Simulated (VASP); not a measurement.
A periodic (110) film of ZnS (zinc blende) without vacuum, strained along the cubic cell edge that lies in the film plane. The other in-plane axis is held fixed, and the normal axis and ions are relaxed with PBEsol. Gaps from mBJ in VASP (PAW), over mesh and path in the film cell's folded zone.

```json
[
 {"strain (%)": "-1", "gap (eV)": "3.781"},
 {"strain (%)": "+1", "gap (eV)": "3.755"}
]
```

Q: Take the line through the two rows and predict the gap at +2 %.

A: The slope is -0.013 eV per cent, which gives 3.768 + (-0.013)(+2) = 3.74 eV. The run gave 3.71 eV, below the line.

The compound is ZnS in the zinc blende structure.
